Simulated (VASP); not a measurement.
A convergence study with VASP on TaN (space group P-6m2): one setting is varied, all else stays as given below, so the limit is that of these other settings.

```
CELL_PARAMETERS angstrom
      2.93994     0.00000     0.00000
     -1.46997     2.54606     0.00000
      0.00000     0.00000     2.89018
ATOMIC_POSITIONS crystal
  Ta 0.00000 0.00000 0.50000
  N  0.66667 0.33333 0.00000
```

All values below come from PBE GGA, VASP's PBE PAW potentials (set 64) (plane waves; VASP 6.6.1). The tightest run used: 700 eV cut-off, 24×24×21 Γ-centred mesh, first-order Methfessel-Paxton smearing of 0.10 eV, potentials Ta_pv N.

Problem. The settings run are 1×1×1 mesh; 2×2×2 mesh; 3×3×3 mesh; 4×4×4 mesh; 5×5×4 mesh; 6×6×5 mesh; 7×7×6 mesh; 8×8×7 mesh; 9×9×8 mesh; 10×10×9 mesh; 11×11×10 mesh; 12×12×10 mesh; 13×13×11 mesh; 14×14×12 mesh; 15×15×13 mesh; 16×16×14 mesh; 17×17×15 mesh; 18×18×16 mesh; 19×19×17 mesh; 20×20×18 mesh; 21×21×18 mesh; 22×22×19 mesh; 23×23×20 mesh; 24×24×21 mesh. From which on does the stress (every component) stay within 0.1 GPa of the tightest run?

Solution. From 12×12×10 mesh on: it is off by 0.06 there and by no more than 0.1 in any finer run, while 11×11×10 mesh is off by 0.13.
```json
[
 {"setting": "1×1×1 mesh", "E (eV/atom)": "-9.0755", "pressure (GPa)": "21.47", "irreducible k-points": "1", "difference judged (GPa)": "48.11"},
 {"setting": "2×2×2 mesh", "E (eV/atom)": "-11.2525", "pressure (GPa)": "-0.04", "irreducible k-points": "4", "difference judged (GPa)": "4.57"},
 {"setting": "3×3×3 mesh", "E (eV/atom)": "-11.0589", "pressure (GPa)": "7.42", "irreducible k-points": "6", "difference judged (GPa)": "5.48"},
 {"setting": "4×4×4 mesh", "E (eV/atom)": "-11.1899", "pressure (GPa)": "4.58", "irreducible k-points": "12", "difference judged (GPa)": "1.27"},
 {"setting": "5×5×4 mesh", "E (eV/atom)": "-11.2155", "pressure (GPa)": "4.08", "irreducible k-points": "15", "difference judged (GPa)": "2.31"},
 {"setting": "6×6×5 mesh", "E (eV/atom)": "-11.2267", "pressure (GPa)": "3.82", "irreducible k-points": "21", "difference judged (GPa)": "0.21"},
 {"setting": "7×7×6 mesh", "E (eV/atom)": "-11.2237", "pressure (GPa)": "3.91", "irreducible k-points": "32", "difference judged (GPa)": "0.68"},
 {"setting": "8×8×7 mesh", "E (eV/atom)": "-11.2239", "pressure (GPa)": "3.89", "irreducible k-points": "40", "difference judged (GPa)": "0.40"},
 {"setting": "9×9×8 mesh", "E (eV/atom)": "-11.2246", "pressure (GPa)": "3.88", "irreducible k-points": "60", "difference judged (GPa)": "0.18"},
 {"setting": "10×10×9 mesh", "E (eV/atom)": "-11.2247", "pressure (GPa)": "3.88", "irreducible k-points": "70", "difference judged (GPa)": "0.08"},
 {"setting": "11×11×10 mesh", "E (eV/atom)": "-11.2245", "pressure (GPa)": "3.89", "irreducible k-points": "96", "difference judged (GPa)": "0.13"},
 {"setting": "12×12×10 mesh", "E (eV/atom)": "-11.2245", "pressure (GPa)": "3.88", "irreducible k-points": "114", "difference judged (GPa)": "0.06"},
 {"setting": "13×13×11 mesh", "E (eV/atom)": "-11.2243", "pressure (GPa)": "3.89", "irreducible k-points": "126", "difference judged (GPa)": "0.02"},
 {"setting": "14×14×12 mesh", "E (eV/atom)": "-11.2244", "pressure (GPa)": "3.89", "irreducible k-points": "168", "difference judged (GPa)": "0.01"},
 {"setting": "15×15×13 mesh", "E (eV/atom)": "-11.2245", "pressure (GPa)": "3.89", "irreducible k-points": "189", "difference judged (GPa)": "0.00"},
 {"setting": "16×16×14 mesh", "E (eV/atom)": "-11.2243", "pressure (GPa)": "3.89", "irreducible k-points": "240", "difference judged (GPa)": "0.02"},
 {"setting": "17×17×15 mesh", "E (eV/atom)": "-11.2243", "pressure (GPa)": "3.89", "irreducible k-points": "264", "difference judged (GPa)": "0.02"},
 {"setting": "18×18×16 mesh", "E (eV/atom)": "-11.2244", "pressure (GPa)": "3.89", "irreducible k-points": "333", "difference judged (GPa)": "0.01"},
 {"setting": "19×19×17 mesh", "E (eV/atom)": "-11.2244", "pressure (GPa)": "3.89", "irreducible k-points": "360", "difference judged (GPa)": "0.02"},
 {"setting": "20×20×18 mesh", "E (eV/atom)": "-11.2243", "pressure (GPa)": "3.89", "irreducible k-points": "440", "difference judged (GPa)": "0.00"},
 {"setting": "21×21×18 mesh", "E (eV/atom)": "-11.2243", "pressure (GPa)": "3.89", "irreducible k-points": "480", "difference judged (GPa)": "0.01"},
 {"setting": "22×22×19 mesh", "E (eV/atom)": "-11.2243", "pressure (GPa)": "3.89", "irreducible k-points": "520", "difference judged (GPa)": "0.02"},
 {"setting": "23×23×20 mesh", "E (eV/atom)": "-11.2243", "pressure (GPa)": "3.89", "irreducible k-points": "616", "difference judged (GPa)": "0.01"},
 {"setting": "24×24×21 mesh", "E (eV/atom)": "-11.2243", "pressure (GPa)": "3.89", "irreducible k-points": "671", "difference judged (GPa)": "0.00"}
]
```

Left out are rungs that failed or repeat a setting and relaxations that didn't move; long series are thinned to 24 rows.

The structure comes from a computed database's TaN entry (P-6m2); how it stands against other phases isn't given here. The cell was not relaxed at this level.
